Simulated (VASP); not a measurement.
All values below come from TPSS meta-GGA, VASP's PBE PAW potentials (set 64) (plane waves; VASP).

VASP ran on this input.

### INCAR
```
# general
SYSTEM  = Hg atom
PREC    = Normal
ENCUT   = 520
LREAL   = F   # projection in real space or not
LASPH   = T
ISYM    = 0

# electronic loop
EDIFF   = 1E-6
NELM    = 200   # most electronic steps
ALGO    = All
LMAXMIX = 6   # l cut-off of mixed one-centre charges
LMIXTAU = T

# smearing
ISMEAR  = 0   # Gaussian
SIGMA   = 0.01

# functional
METAGGA = TPSS

# spin
ISPIN   = 2   # spin-polarised
MAGMOM  = 0
NUPDOWN = 0

# output
LWAVE   = F
LCHARG  = F
LORBIT  = 10
```

### POSCAR
```
Hg atom
12.0
  1.0000000000   0.0000000000   0.0000000000
  0.0000000000   1.0416666667   0.0000000000
  0.0000000000   0.0000000000   1.0833333333
Hg
1
Direct
  0.0000000000   0.0000000000   0.0000000000
```

KPOINTS:
```
kpoints
0
G
1 1 1
```

POTCAR, in this order: Hg (PBE.64 set). Program: vasp_gam. Read from the step before: WAVECAR.

Output

**OSZICAR**
```
       N       E                     dE             d eps       ncg     rms           ort
SDA:   1     0.175094796309E+00    0.17509E+00    0.00000E+00    10   0.154E-01   0.000E+00
CGA:   2     0.170277000429E+00   -0.48178E-02   -0.48377E-02    10   0.706E-02  -0.175E-03
CGA:   3     0.168823861074E+00   -0.14531E-02   -0.14533E-02    10   0.233E-03   0.615E-04
CGA:   4     0.168745183271E+00   -0.78678E-04   -0.77639E-04    10   0.334E-04   0.100E-04
CGA:   5     0.168732814949E+00   -0.12368E-04   -0.12916E-04    10   0.139E-04  -0.372E-05
CGA:   6     0.168730612068E+00   -0.22029E-05   -0.23368E-05    10   0.257E-05   0.278E-05
SDA:   7     0.168730089752E+00   -0.52232E-06   -0.56319E-06    10   0.851E-06   0.822E-06
   1 F= 0.16873009E+00 E0= 0.16873009E+00  d E =-.202203E-17  mag=    -0.0000
```

**OUTCAR**
```
------------------------ aborting loop because EDIFF is reached ----------------------------------------
  FORCE on cell =-STRESS in cart. coord.  units (eV):
  Direction    XX          YY          ZZ          XY          YZ          ZX
  --------------------------------------------------------------------------------------
  Total        0.0042583      0.0058588      0.0032974     -0.0000000      0.0000015      0.0000002
  in kB        0.0034987      0.0048137      0.0027092     -0.0000000      0.0000012      0.0000002
  external PRESSURE =       0.0036739 kB  Pullay stress =       0.0000000 kB
  volume of cell :     1950.00
      direct lattice vectors                 reciprocal lattice vectors
    12.000000000  0.000000000  0.000000000     0.083333333  0.000000000  0.000000000
     0.000000000 12.500000000  0.000000000     0.000000000  0.080000000  0.000000000
     0.000000000  0.000000000 13.000000000     0.000000000  0.000000000  0.076923077
 POSITION                                       TOTAL-FORCE (eV/Angst)
 -----------------------------------------------------------------------------------
      0.00000      0.00000      0.00000        -0.000000     -0.000000      0.000000
 -----------------------------------------------------------------------------------
    total drift:                               -0.000000     -0.000000      0.000000
  FREE ENERGIE OF THE ION-ELECTRON SYSTEM (eV)
  ---------------------------------------------------
  free  energy   TOTEN  =         0.1687300898 eV

  energy  without entropy=        0.1687300898  energy(sigma->0) =        0.16873009

 total charge

# of ion       s       p       d       tot
------------------------------------------
    1        1.071   0.000   9.353  10.424

 magnetization (x)

# of ion       s       p       d       tot
------------------------------------------
    1       -0.000   0.000  -0.000  -0.000
```
(Selected blocks of OUTCAR.)

### OUTCAR
```
 val. band max:       -6.6590928585   @ k =   0.0000   0.0000   0.0000

 cond. band min:      -0.8080572263   @ k =   0.0000   0.0000   0.0000


 Fermi energy:        -6.6029453046

 spin component 1

 k-point     1 :       0.0000    0.0000    0.0000
  band No.  band energies     occupation
      1      -9.7780      1.00000
      2      -9.7780      1.00000
      3      -9.7780      1.00000
      4      -9.7780      1.00000
      5      -9.7780      1.00000
      6      -6.6591      1.00000
      7      -0.8081      0.00000
      8      -0.8034      0.00000
      9      -0.7973      0.00000
     10      -0.1120      0.00000

 Fermi energy:        -6.6029453046

 spin component 2

 k-point     1 :       0.0000    0.0000    0.0000
  band No.  band energies     occupation
      1      -9.7780      1.00000
      2      -9.7780      1.00000
      3      -9.7780      1.00000
      4      -9.7780      1.00000
      5      -9.7780      1.00000
      6      -6.6591      1.00000
      7      -0.8081      0.00000
      8      -0.8034      0.00000
      9      -0.7973      0.00000
     10      -0.1120      0.00000
```

The atom is in its closed-shell ground state, with the 5d and 6s shells full and no moment. Unless said otherwise, spin-orbit coupling is left out, though it shifts the bands of the heavy elements here.

The cell is a free atom in a box.
